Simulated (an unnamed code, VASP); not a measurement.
# Te2Pt: VASP beside the unnamed code

Wanted: the spread between two codes on one cell, functional and k mesh. Of the first pair: The structure shown is the end of the unnamed-code relaxation below.

Method: plane waves, with VASP 6.6.1 beside it; LDA, in the unnamed code.

## (1) The starting structure

The cell holds 3 atoms: 1 Pt and 2 Te. Its edges and angles: a = 3.937 Å, b = 3.937 Å, c = 30.424 Å, α = 90.0°, β = 90.0°, γ = 120.0°. Vacuum lies along c.

## (2) the unnamed code: relaxation, LDA

The unnamed code runs on its PAW soft_1 files.

This run makes the geometry at which the two programs are then compared.

Input file input.yaml:

```yaml
crystal:
  lattice:
    - [3.9374991884, 0.0, 0.0]
    - [-1.9687495942, 3.4099743245, 0.0]
    - [0.0, 0.0, 30.424]
  atoms:
    - { symbol: Pt, position: [0.0, 0.0, 0.328687878] }
    - { symbol: Te, position: [0.3333333333, 0.6666666667, 0.3738433235] }
    - { symbol: Te, position: [0.6666666667, 0.3333333333, 0.2835324325] }
  periodic: [true, true, false]
kpoints:
  mp_grid: { grid: [9, 9, 1] }
hamiltonian:
  xc: lda
  pseudopotentials: { kind: paw, paw: { folder: soft_1 }, xc_functional: pbe }
scf:
  occupations: { method: fixed }
output:
  forces: true
  stress: true
  eigenvalues: true
  write_density: true
  write_potential: true
  elf: true
  volumetric_format: npy
relax:
  adjacent_minimum: "off"
  f_tol: 0.001
  max_steps: 60
  cell: { stress_2d_tol: 0.002 }
```

Command:

```sh
$ dft run input.yaml --threads 4 --pin off --max-ram 16384MiB --backend cpu --events-out ev --progress --plain --runs-dir out
```

Numbers of over 12 decimals in the logs are rounded to 6 here.

Log:

```text
Engine: dft, aarch64-unknown-linux-gnu
Pseudopotentials: kind: paw
Pseudopotential: Pt, paw, valence charge 18, recommended cutoff 420 eV (normal), soft_1/Pt.paw
Pseudopotential: Te, paw, valence charge 16, recommended cutoff 420 eV (normal), soft_1/Te.paw
Functional definition: SPW92
  exchange = slater_x
  correlation = pw_c
Crystal: 3 atoms, lattice volume = 408.496 Å³
Basis set: ecut = 420 eV, 8093 PW (Γ)
Bands: 30, of which v1, the nominal top of the filled ones, is band 25 counted from 1 (24 counted from 0)
Symmetry: 12 space group operations
Space group: P-3m1 (ITA 164), of the structure as read, at distance tolerance 7.4e-5 Å
k-points: 12 of 81
Non-local potential: Pt, projectors of the file, l = 0: 3, l = 1: 2, l = 2: 2, l = 3: 1
Non-local potential: Te, projectors of the file, l = 0: 2, l = 1: 2, l = 2: 2, l = 3: 1
PAW form: soft (Blöchl's): semilocal exchange-correlation on the pseudo side does not see the compensation charge
PAW frozen core: Pt, regenerated for the run's functional, and the local potential with it (the file was generated under x = pbe(κ = 0.804, μ = 0.219515), c = pbe(β = 0.066725))
PAW frozen core: Te, regenerated for the run's functional, and the local potential with it (the file was generated under x = pbe(κ = 0.804, μ = 0.219515), c = pbe(β = 0.066725))
PAW one-centre angular grid: Pt, 590 points (default); XC on 64 Gauss nodes
PAW one-centre angular grid: Te, 590 points (default); XC on 64 Gauss nodes
Initial density: superposition of atomic densities (neutral atoms: chi_scale 0, normalization atom)
Initial wavefunctions: pseudopotential atomic-orbital guess
Functional: x = slater, c = lda
SCF iter   1: F=—  HF=-25902.249129 eV  |F-HF|=—  |Δ(HF+E_count)|=         —  Δρ=2.57e-2  dr2=2.49e0  ethr=3.10e-3  ⟨swp⟩=7.1  Hψ=1745  notcnv=0  defer=34
preconditioner: auto → Resta (q_TF=auto, 1.922 Å⁻¹)  ε∞=2.0  [insulator: Δε(μ)=1.124 eV  Ē_g=8.651 eV  n_scr=48 (ndim 8)  ℏωp=8.6 eV  f_vac=0.772  ε∞_Penn≈2.0  vacuum switching on, ρ_ref=5.4e-3 e/Å³]
SCF iter   2: F=—  HF=-25902.010324 eV  |F-HF|=—  |Δ(HF+E_count)|=   2.39e-1  Δρ=1.40e-2  dr2=1.77e0  ethr=3.10e-3  ⟨swp⟩=4.0  Hψ=942  notcnv=0  defer=36
SCF iter   3: F=—  HF=-25901.693864 eV  |F-HF|=—  |Δ(HF+E_count)|=   3.16e-1  Δρ=6.73e-3  dr2=9.36e-2  ethr=3.10e-3  ⟨swp⟩=3.2  Hψ=685  notcnv=0  defer=36
SCF iter   4: F=—  HF=-25901.665774 eV  |F-HF|=—  |Δ(HF+E_count)|=   2.81e-2  Δρ=1.07e-3  dr2=2.29e-3  ethr=1.87e-4  ⟨swp⟩=3.2  Hψ=668  notcnv=0  defer=36
SCF iter   5: F=—  HF=-25901.665568 eV  |F-HF|=—  |Δ(HF+E_count)|=   2.05e-4  Δρ=2.32e-4  dr2=1.56e-4  ethr=4.59e-6  ⟨swp⟩=3.2  Hψ=834  notcnv=0  defer=36
SCF iter   6: F=—  HF=-25901.665560 eV  |F-HF|=—  |Δ(HF+E_count)|=   8.49e-6  Δρ=5.31e-5  dr2=1.67e-5  ethr=3.12e-7  ⟨swp⟩=4.2  Hψ=902  notcnv=0  defer=36
SCF iter   7: F=—  HF=-25901.665671 eV  |F-HF|=—  |Δ(HF+E_count)|=   1.11e-4  Δρ=8.17e-6  dr2=3.63e-7  ethr=3.33e-8  ⟨swp⟩=3.2  Hψ=691  notcnv=0  defer=36
iter 8 did not close the SCF: its close was put off until two iterations running show no level that it waits for move by more than its bar (scf_convergence_deferred on its scf_iter line)
SCF iter   8: F=-25901.665671 eV  HF=-25901.665671 eV  |F-HF|=5.56e-9  |Δ(HF+E_count)|=   1.28e-7  Δρ=1.78e-6  dr2=1.60e-8  ethr=2.00e-10  ⟨swp⟩=34.9  Hψ=4815  notcnv=0
iter 9 did not close the SCF: its close was put off until two iterations running show no level that it waits for move by more than its bar (scf_convergence_deferred on its scf_iter line)
[...]
SCF iter  10: F=-25901.665671 eV  HF=-25901.665671 eV  |F-HF|=6.55e-11  |Δ(HF+E_count)|=  2.73e-10  Δρ=6.63e-8  dr2=2.28e-11  ethr=1.06e-12  ⟨swp⟩=8.7  Hψ=2430  notcnv=0
SCF 1 converged in 10 iterations: F = -25901.665671 eV  dr2 = 2.28e-11
  greatest PAW one-centre occupation: 1.000 electrons in one spin orbital (limit 2), on the Pt atom at site 0 (counted from 0), in its partial waves of l = 0
relax step   1: F+E_penalty+E_count = -25901.66567116 eV  Δ(F+E_penalty+E_count) = +0.000e0 eV  max|allowed force component| = 5.163e-5 eV/Å  Δτ_max = 0.0000 Å  P = -0.001 N/m  Ω = 408.496 Å³  fix = [c, alpha, beta]  reactions: c +0.000 N/m  (10 SCF iters, dr2 threshold 1.00e-7 eV, accepted)
Initial density: handed on by an earlier stage of this run
Initial wavefunctions: pseudopotential atomic-orbital guess (no wavefunctions were taken with the density)
iter 1 solved again at ethr=2.93e-7 eV; its pass at ethr=3.10e-3 eV (dr2=1.47e-4 eV) is discarded
SCF iter   1: F=—  HF=-25901.665566 eV  |F-HF|=—  |Δ(HF+E_count)|=         —  Δρ=1.10e-6  dr2=4.02e-9  ethr=2.93e-7  ⟨swp⟩=7.2  Hψ=3400  notcnv=0  defer=36
eigensolver tolerance schedule: the retry pair's looser diagonalisation over-reported the residual by 36460.89 of it (diagonalisation noise at an unbounded share of the residual, at the tolerance the schedule requests for it); recorded, not acted on — ethr = c·dr2/N_el stays at c = 1.0e-1
preconditioner: auto → Resta (q_TF=auto, 1.922 Å⁻¹)  ε∞=2.0  [insulator: Δε(μ)=0.687 eV  Ē_g=8.606 eV  n_scr=48 (ndim 8)  ℏωp=8.6 eV  f_vac=0.776  ε∞_Penn≈2.0  vacuum switching on, ρ_ref=5.4e-3 e/Å³]
SCF iter   2: F=—  HF=-25901.665671 eV  |F-HF|=—  |Δ(HF+E_count)|=   1.05e-4  Δρ=9.32e-7  dr2=3.78e-9  ethr=8.04e-12  ⟨swp⟩=7.8  Hψ=1610  notcnv=0  defer=36
SCF iter   3: F=—  HF=-25901.665671 eV  |F-HF|=—  |Δ(HF+E_count)|=  9.13e-10  Δρ=5.01e-7  dr2=9.39e-10  ethr=7.56e-12  ⟨swp⟩=2.4  Hψ=562  notcnv=0  defer=36
SCF iter   4: F=—  HF=-25901.665671 eV  |F-HF|=—  |Δ(HF+E_count)|=  1.27e-10  Δρ=3.45e-7  dr2=4.46e-10  ethr=1.88e-12  ⟨swp⟩=2.0  Hψ=472  notcnv=0  defer=36
SCF iter   5: F=—  HF=-25901.665671 eV  |F-HF|=—  |Δ(HF+E_count)|=  8.73e-11  Δρ=1.55e-7  dr2=7.45e-11  ethr=8.92e-13 (applied; sched 1.00e-12)  ⟨swp⟩=3.0  Hψ=701  notcnv=0  defer=36
SCF iter   6: F=—  HF=-25901.665671 eV  |F-HF|=—  |Δ(HF+E_count)|=  8.73e-11  Δρ=5.49e-8  dr2=1.24e-11  ethr=1.49e-13 (applied; sched 1.00e-12)  ⟨swp⟩=2.2  Hψ=592  notcnv=0  defer=36
SCF iter   7: F=—  HF=-25901.665671 eV  |F-HF|=—  |Δ(HF+E_count)|=  1.09e-10  Δρ=1.06e-8  dr2=3.16e-13  ethr=2.48e-14 (applied; sched 1.00e-12)  ⟨swp⟩=2.8  Hψ=657  notcnv=0  defer=36
SCF iter   8: F=-25901.665671 eV  HF=-25901.665671 eV  |F-HF|=2.91e-11  |Δ(HF+E_count)|=  1.31e-10  Δρ=3.79e-9  dr2=7.88e-14  ethr=1.00e-12  ⟨swp⟩=26.5  Hψ=3039  notcnv=0
SCF 2 converged in 8 iterations: F = -25901.665671 eV  dr2 = 7.88e-14
relax step   2: F+E_penalty+E_count = -25901.66567116 eV  Δ(F+E_penalty+E_count) = +1.091e-11 eV  max|allowed force component| = 5.221e-5 eV/Å  Δτ_max = 0.0000 Å  P = -0.001 N/m  Ω = 408.496 Å³  fix = [c, alpha, beta]  reactions: c +0.000 N/m  stress off target by 1.34e-3 N/m on what of the cell is left free  SCF on the basis re-selected at this cell (its energy is not comparable with the rows above)  (8 SCF iters)
basis re-selected at this cell: Δ(F+E_penalty+E_count) = +1.091e-11 eV, ΔP = -0.000 N/m vs the last step (what re-selecting the basis moved, of the pressure what is left beyond the Pulay correction that the steps carried, after the strain that the cell walked since its last selection, with what the two solves' SCF thresholds leave and, on support functions, any second-order correction that the steps lacked; it is no  [...]
WARN: The output density's exchange-correlation potential varies sharply where the density is thin. Do not read a vacuum level from v_tot or v_xc, or from such a field of the output density. On a cell that repeats whose density bears no net charge and no dipole along the vacuum's axis use v_es (v_loc + v_h of the components); under efield.dipole_correction with no amplitude use v_es + v_field, which holds any externa [...]
SCF converged after 8 iterations
Free energy (F): -25901.665671 eV
Harris-Foulkes:  -25901.665671 eV  (|F-HF|=2.91e-11)
Internal energy: -25901.665671 eV  (E = F + TS)
E sigma→0 (E₀):  -25901.665671 eV
Fermi energy:    -4.909930 eV
--- Per-component energies (eV) ---
  E_band       = -1609.311620
  E_kinetic    = 946.196488
  E_local      = -109855.241438  (includes V_loc(G=0)·N_el)
  E_nonlocal   = 353.424954
  E_hartree    = 54272.797093
  E_xc         = -475.918057
  E_vxc        = -477.446078  (∫ρ·V_xc dr)
  E_paw        = -18245.043291  (= ΣΔE_a)
  E_vpaw       = -1121.840932  (= ΣTr[D̂ρ^β])
  E_aug_tail   = 0.001220  (compensation charges beyond the density's cutoff)
  E_ewald      = 47100.296168
  E_core_change = 1.821192  (= ΣΔE_core)
  E_smearing   = -0.000000  (= −TS)
  E_closure    = 0.000000  (closes the sum)
  Σ components = -25901.665671   (vs F -25901.665671, Δ=0.00e0)
--- Forces (eV/Å), atoms counted from 1 ---
  atom   1  Pt    -0.00000000     0.00000000     0.00000000
  atom   2  Te    -0.00000000    -0.00000000    -0.00005221
  atom   3  Te    -0.00000000     0.00000000     0.00005221
  max |Σ_I F_I| component: 4.63e-18 eV/Å
--- 2D stress c σ (N/m, compression-positive) ---
       -0.001344      -0.000000      -0.000000
        0.000000      -0.001344       0.000000
        0.000000       0.000000       0.000000
  P = ½ c Tr σ = -0.0013 N/m
--- Band table (eV; the first three rows and the last of 12) ---
  k-point 0: bands = [... 21 lower, -6.9524, -5.7233, -4.9099, -4.9099, -2.4267, -2.4267, -1.0588 (-1.0589°), -0.9146, ... 1 higher]
  k-point 1: bands = [... 21 lower, -7.1982, -5.5208, -5.3439, -5.0346, -3.3484, -2.6366, -0.6929 (-0.6933°), -0.4871, ... 1 higher]
  k-point 2: bands = [... 21 lower, -7.7198, -6.0782, -5.5129, -5.3183, -4.2120, -2.8388, -0.7881 (-0.7881°), -0.0982, ... 1 higher]
  k-point 11: bands = [... 21 lower, -8.2413, -7.6304, -6.6834, -6.6834, -3.8885, -3.8885, -0.5081, 1.6457, ... 1 higher]
  ° read free of the cell's end (the report's vacuum.weakly_bound_levels)
--- Relaxed structure (1 steps of the walk, 1 accepted, 1 SCFs on fresh bases) ---
  F+E_penalty+E_count = -25901.66567116 eV   max|allowed force component| = 5.221e-5 eV/Å   (the final SCF, on the basis selected at the relaxed cell)
  cell:  # Å, volume = 408.4961 Å³
    - [3.937499, 0.0, 0.0]
    - [-1.968750, 3.409974, 0.0]
    - [0.0, 0.0, 30.424]
  atoms:
    - { symbol: Pt, position: [0.0, 0.0, 0.328687878] }
    - { symbol: Te, position: [0.333333, 0.666667, 0.373843] }
    - { symbol: Te, position: [0.666667, 0.333333, 0.2835324325] }
```

The job ended after 7.8 s (4 threads of Arm Neoverse V2, shared host; peak memory 0.71 GiB).

## (3) VASP: single point, LDA, relaxed cell, pair 1

The same cell, functional (in two slightly different forms) and mesh now go to VASP, with its own data sets.

Lines of VASP's logs that name or quote its potential files are left out.

Input file INCAR:

```
SYSTEM = Te2Pt
PREC = Accurate
ENCUT = 400
EDIFF = 1E-06
NELM = 120
ISMEAR = 0
SIGMA = 0.01
LREAL = .FALSE.
ALGO = Normal
GGA = CA
NBANDS = 17
LASPH = .TRUE.
LORBIT = 11
LWAVE = .FALSE.
LCHARG = .FALSE.
ISIF = 2
LDIPOL = .TRUE.
IDIPOL = 3
DIPOL = 0.5 0.5 0.329
LVHAR = .TRUE.
GGA_COMPAT = .FALSE.
EFERMI = MIDGAP
NELMDL = -8
KPAR = 2
```

Input file POSCAR:

```
Te2Pt
1.0
    3.9374991884      0.0000000000      0.0000000000
   -1.9687495942      3.4099743245      0.0000000000
    0.0000000000      0.0000000000     30.4240000000
Pt Te
1 2
Direct
    0.0000000000      0.0000000000      0.3286878780
    0.3333333333      0.6666666667      0.3738433235
    0.6666666667      0.3333333333      0.2835324325
```

Input file KPOINTS:

```
Automatic mesh
0
Gamma
9 9 1
0 0 0
```

Potentials, in the order of the species: Pt and Te (LDA family, release 64).

Command:

```sh
$ mpirun -np 2 vasp_std
```

Log:

```text
[banner, memory and clock lines left out]
running    2 mpi-ranks, on    1 nodes
 distrk:  each k-point on    1 cores,    2 groups
 distr:  one band on    1 cores,    1 groups

 POSCAR found type information on POSCAR PtTe
 POSCAR found :  2 types and       3 ions
 LDA part: xc-table for (Slater(with rela. corr.)+CA(PZ))
 , standard interpolation
 POSCAR, INCAR and KPOINTS ok, starting setup
 FFT: planning ... GRIDC
 FFT: planning ... GRID_SOFT
 FFT: planning ... GRID
 WAVECAR not read
 entering main loop
       N       E                     dE             d eps       ncg     rms          rms(c)
DAV:   1     0.152917889424E+03    0.15292E+03   -0.55521E+03   408   0.716E+02
DAV:   2     0.156962596698E+01   -0.15135E+03   -0.14312E+03   682   0.137E+02
DAV:   3    -0.162549274152E+02   -0.17825E+02   -0.17687E+02   542   0.612E+01
DAV:   4    -0.165515189542E+02   -0.29659E+00   -0.29637E+00   546   0.949E+00
DAV:   5    -0.165575960355E+02   -0.60771E-02   -0.60768E-02   660   0.132E+00
DAV:   6    -0.165576815113E+02   -0.85476E-04   -0.85475E-04   589   0.108E-01
DAV:   7    -0.165576855709E+02   -0.40595E-05   -0.40594E-05   684   0.199E-02
DAV:   8    -0.165576856458E+02   -0.74875E-07   -0.74917E-07   470   0.216E-03    0.129E+01
DAV:   9    -0.161299723500E+02    0.42771E+00   -0.26207E+00   434   0.139E+01    0.779E+00
DAV:  10    -0.160463612584E+02    0.83611E-01   -0.10447E+00   478   0.930E+00    0.300E+00
DAV:  11    -0.159674695942E+02    0.78892E-01   -0.16052E-01   500   0.385E+00    0.721E-01
DAV:  12    -0.159649418864E+02    0.25277E-02   -0.43873E-02   517   0.152E+00    0.302E-01
DAV:  13    -0.159649230028E+02    0.18884E-04   -0.18536E-03   540   0.312E-01    0.290E-01
DAV:  14    -0.159650172783E+02   -0.94275E-04   -0.12571E-04   507   0.697E-02    0.977E-02
[...]
DAV:  18    -0.159651236307E+02   -0.48376E-04   -0.73069E-06   484   0.125E-02    0.204E-02
DAV:  19    -0.159651701524E+02   -0.46522E-04   -0.62120E-06   417   0.694E-03    0.508E-03
DAV:  20    -0.159651823882E+02   -0.12236E-04   -0.11076E-06   449   0.404E-03    0.437E-03
DAV:  21    -0.159651889087E+02   -0.65205E-05   -0.49438E-07   418   0.492E-03    0.333E-03
DAV:  22    -0.159651944887E+02   -0.55801E-05   -0.26620E-07   408   0.228E-03    0.198E-03
DAV:  23    -0.159651956789E+02   -0.11901E-05   -0.51902E-08   450   0.187E-03    0.841E-04
DAV:  24    -0.159651968524E+02   -0.11736E-05   -0.62403E-08   409   0.155E-03    0.411E-04
DAV:  25    -0.159651972330E+02   -0.38058E-06   -0.95899E-09   422   0.401E-04
   1 F= -.15965197E+02 E0= -.15965197E+02  d E =0.000000E+00
```

Parts of OUTCAR (step 3):

```text
ion  position               nearest neighbor table
   1  0.000  0.000  0.329-   3 2.66   2 2.66   3 2.66   2 2.66   3 2.66   2 2.66
   2  0.333  0.667  0.374-   1 2.66   1 2.66   1 2.66   3 3.57   3 3.57   3 3.57
   3  0.667  0.333  0.284-   1 2.66   1 2.66   1 2.66   2 3.57   2 3.57   2 3.57

  LATTYP: Found a hexagonal cell.
 ALAT       =     3.9374991884
 C/A-ratio  =     7.7267317514

 Subroutine GETGRP returns: Found 12 space group operations
 (whereof  6 operations were pure point group operations)

The static configuration has the point symmetry C_3v.
 The point group associated with its full space group is D_3d.

 Found     12 irreducible k-points:

   k-points           NKPTS =     12   k-points in BZ     NKDIM =     12   number of bands    NBANDS=     17

   dimension x,y,z NGX =    28 NGY =   28 NGZ =  200
   dimension x,y,z NGXF=    56 NGYF=   56 NGZF=  400

   ENCUT  =  400.0 eV  29.40 Ry    5.42 a.u.   6.42  6.42 49.61*2*pi/ulx,y,z

   NELECT =      22.0000    total number of electrons

 k-points in reciprocal lattice and weights: Automatic mesh
   0.00000000  0.00000000  0.00000000       0.012
   0.11111111 -0.00000000  0.00000000       0.074
   0.22222222 -0.00000000  0.00000000       0.074
   0.33333333  0.00000000  0.00000000       0.074
   0.44444444 -0.00000000  0.00000000       0.074
   0.11111111  0.11111111  0.00000000       0.074
   0.22222222  0.11111111  0.00000000       0.148
   0.33333333  0.11111111  0.00000000       0.148
   0.44444444  0.11111111  0.00000000       0.074
   0.22222222  0.22222222  0.00000000       0.074
   0.33333333  0.22222222  0.00000000       0.148
   0.33333333  0.33333333  0.00000000       0.025

 dipolmoment           0.000000      0.000000      0.000003 electrons x Angstroem

 average (electrostatic) potential at core
       1 -77.2334       2 -97.9277       3 -97.9277

 E-fermi :  -2.2287

 k-point     1 :       0.0000    0.0000    0.0000
  band No.  band energies     occupation
    ...
      7      -6.1798      2.00000
      8      -4.5967      2.00000
      9      -3.3881      2.00000
     10      -2.5685      2.00000
     11      -2.5685      2.00000
     12      -0.0852      0.00000
     13      -0.0852      0.00000
     14       1.3183      0.00000
     15       1.3904      0.00000
     16       2.1438      0.00000
    ...

 k-point     2 :       0.1111   -0.0000    0.0000
  band No.  band energies     occupation
    ...
      7      -6.2406      2.00000
      8      -4.8399      2.00000
      9      -3.1849      2.00000
     10      -3.0056      2.00000
     11      -2.6948      2.00000
     12      -1.0075      0.00000
     13      -0.2967      0.00000
     14       1.6771      0.00000
     15       1.8354      0.00000
     16       2.3960      0.00000
    ...

 k-point     3 :       0.2222   -0.0000    0.0000
  band No.  band energies     occupation
    ...
      7      -6.3265      2.00000
      8      -5.3696      2.00000
      9      -3.7461      2.00000
     10      -3.1774      2.00000
     11      -2.9688      2.00000
     12      -1.8816      0.00000
     13      -0.4985      0.00000
     14       1.5382      0.00000
     15       2.2540      0.00000
     16       2.3662      0.00000
    ...

  Total        0.1059003      0.1059003      0.0832741      0.0000000      0.0000000      0.0000000
  in kB        0.4153554      0.4153554      0.3266123      0.0000000      0.0000000      0.0000000
  external PRESSURE =       0.3857744 kB  Pullay stress =       0.0000000 kB

  energy-cutoff  :      400.00
  volume of cell :      408.50
      direct lattice vectors                 reciprocal lattice vectors
     3.937499188  0.000000000  0.000000000     0.253968306  0.146628670  0.000000000
    -1.968749594  3.409974324  0.000000000     0.000000000  0.293257340  0.000000000
     0.000000000  0.000000000 30.424000000     0.000000000  0.000000000  0.032868788

 POSITION                                       TOTAL-FORCE (eV/Angst)
 -----------------------------------------------------------------------------------
      0.00000      0.00000     10.00000        -0.000000      0.000000     -0.000000
     -0.00000      2.27332     11.37381        -0.000000      0.000000      0.037522
      1.96875      1.13666      8.62619         0.000000      0.000000     -0.037522
 -----------------------------------------------------------------------------------
    total drift:                               -0.000000     -0.000000      0.000029

  FREE ENERGIE OF THE ION-ELECTRON SYSTEM (eV)
  ---------------------------------------------------
  free  energy   TOTEN  =       -15.9651972330 eV

  energy  without entropy=      -15.9651972330  energy(sigma->0) =      -15.96519723

 vacuum level on the upper side and lower side of the slab         2.361         2.361

 total charge
# of ion       s       p       d       tot
------------------------------------------
    1        0.694   0.707   8.089   9.491
    2        1.391   1.924   0.062   3.377
    3        1.391   1.924   0.062   3.377
--------------------------------------------------
tot          3.476   4.555   8.214  16.245

[... 3 further parts left out ...]
```

The run ends at a pressure of 0.04 GPa, with forces up to 0.038 eV/Å.

## (4) Differences

Known differences besides the potentials themselves: the two LDA forms differ slightly; fixed occupations in the unnamed code, narrow Gaussian smearing in VASP; the unnamed code cuts the interaction across the vacuum, VASP repeats the sheet with a dipole correction (LDIPOL); the data sets hold 50 valence electrons in the unnamed code (on its PAW soft_1 files) and 22 in VASP; the cutoff is 420 eV in the unnamed code and 400 eV in VASP; VASP's log shows a relativistic correction to its local exchange, the unnamed code's none. Total energies have different zeros and are not compared.

Both answers:

```
              quantity  unnamed  VASP  difference
gap on the k mesh (eV)   0.687  0.679      +0.008
```

The largest component of a force difference here is 38 meV/Å. A gap on the mesh is an upper bound, since the band edges may lie between its points; neither run holds spin-orbit coupling, which can move the band edges of a compound of Pt. Where the cell holds vacuum, a pressure given here is an average over it and none of the material.

[end of part 1 of 2]

[Lines on the potential files, build, host, timing and source positions are cut from VASP's logs without a mark.]

[Logs are printed without paths, hosts, clocks, repeated set-up lines and the standing remarks that a program may print on its own settings, such as how far it seeks lower states.]

[Hosts, paths, dates, database ids (printed as entryN), source tags and the programs' standing remarks are cut or masked in the printed files.]

[VASP runs that did not converge can be left out without a line of their own.]
